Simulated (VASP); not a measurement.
Computed with PBEsol GGA, VASP's PBE PAW potentials (set 64) (plane waves; VASP).

VASP input:

POSCAR:
```
Re
1
   -1.5427770208     1.5427770208     1.5427770208
    1.5427770208    -1.5427770208     1.5427770208
    1.5427770208     1.5427770208    -1.5427770208
Re
1
Direct
  0.0000000000   0.0000000000   0.0000000000
```

INCAR:
```
# general
SYSTEM =Re
PREC   =Accurate
ENCUT  =400   # plane-wave cut-off (eV)
LREAL  =.False.   # projection in real space or not
LASPH  =.True.
ICHARG =11

# electronic loop
EDIFF  =1E-7   # SCF stop (eV)
NELM   =100
ALGO   =Normal   # blocked Davidson
LMAXMIX=6   # l cut-off of mixed one-centre charges

# smearing
ISMEAR =0
SIGMA  =0.05   # width (eV)

# functional
GGA    =PS

# output
LWAVE  =.False.
LCHARG =.False.
LORBIT =11   # lm-projected
```

### KPOINTS
```
k-points along high-symmetry lines
15
Line-mode
Reciprocal
  0.000000   0.000000   0.000000 ! GAMMA
  0.500000  -0.500000   0.500000 ! H

  0.500000  -0.500000   0.500000 ! H
  0.000000   0.000000   0.500000 ! N

  0.000000   0.000000   0.500000 ! N
  0.000000   0.000000   0.000000 ! GAMMA

  0.000000   0.000000   0.000000 ! GAMMA
  0.250000   0.250000   0.250000 ! P

  0.250000   0.250000   0.250000 ! P
  0.500000  -0.500000   0.500000 ! H

  0.250000   0.250000   0.250000 ! P
  0.000000   0.000000   0.500000 ! N
```

POTCAR, in this order: Re (PBE.64 set). Program: vasp_std. Read from the step before: CHGCAR.

Output of the run:

OSZICAR:
```
       N       E                     dE             d eps       ncg     rms          rms(c)
DAV:   1    -0.266762306779E+01   -0.26676E+01   -0.30684E+03  2093   0.925E+02
DAV:   2    -0.127964385937E+02   -0.10129E+02   -0.93993E+01  1302   0.850E+01
DAV:   3    -0.131620245525E+02   -0.36559E+00   -0.35718E+00  2296   0.203E+01
DAV:   4    -0.131625287687E+02   -0.50422E-03   -0.50416E-03  1344   0.769E-01
DAV:   5    -0.131625358078E+02   -0.70391E-05   -0.70402E-05  2429   0.175E-01
DAV:   6    -0.131625358178E+02   -0.99830E-08   -0.92205E-08  1344   0.353E-03
   1 F= -.13162536E+02 E0= -.13161172E+02  d E =-.272749E-02
```

File OUTCAR:
```
 val. band max:        9.2490201551   @ k =   0.0357  -0.0357   0.0357

 cond. band min:       9.2766595890   @ k =   0.2857  -0.2857   0.2857



 k-point     1 :       0.0000    0.0000    0.0000
  band No.  band energies     occupation
      1      -2.1606      2.00000
      2       5.9420      2.00000
      3       5.9420      2.00000
      4       5.9420      2.00000
      5       9.4236      0.00002
      6       9.4236      0.00002
      7      24.2674      0.00000

 k-point     2 :       0.0357   -0.0357    0.0357
  band No.  band energies     occupation
      1      -2.0338      2.00000
      2       5.9337      2.00000
      3       5.9337      2.00000
      4       6.0005      2.00000
      5       9.2490      1.51600
      6       9.4860      0.00000
      7      24.4647      0.00000

 k-point     3 :       0.0714   -0.0714    0.0714
  band No.  band energies     occupation
      1      -1.6611      2.00000
      2       5.9184      2.00000
      3       5.9184      2.00000
      4       6.1750      2.00000
      5       8.7609      2.00000
      6       9.6650      0.00000
      7      24.9236      0.00000

 k-point     4 :       0.1071   -0.1071    0.1071
  band No.  band energies     occupation
      1      -1.0661      2.00000
      2       5.9223      2.00000
      3       5.9223      2.00000
      4       6.4622      2.00000
      5       8.0446      2.00000
      6       9.9335      0.00000
      7      25.6079      0.00000

 k-point     5 :       0.1429   -0.1429    0.1429
  band No.  band energies     occupation
      1      -0.2895      2.00000
      2       5.9789      2.00000
      3       5.9789      2.00000
      4       6.8565      2.00000
      5       7.1949      2.00000
      6      10.2411      0.00000
      7      26.4123      0.00000

 k-point     6 :       0.1786   -0.1786    0.1786
  band No.  band energies     occupation
      1       0.6062      2.00000
      2       6.1218      2.00000
...
```

The density is held fixed in this step, so its total energy and stress have no physical meaning. This crystal is a metal: the "val. band max" and "cond. band min" lines only give levels next to the Fermi level at the sampled points, not the edges of a gap. The occupations come from filling the points of the path alone, not a regular mesh. Unless said otherwise, spin-orbit coupling is left out, though it shifts the bands of the heavy elements here.

The structure was generated: Re was put into the bcc type (Im-3m), which need not be its known phase. It was relaxed first.
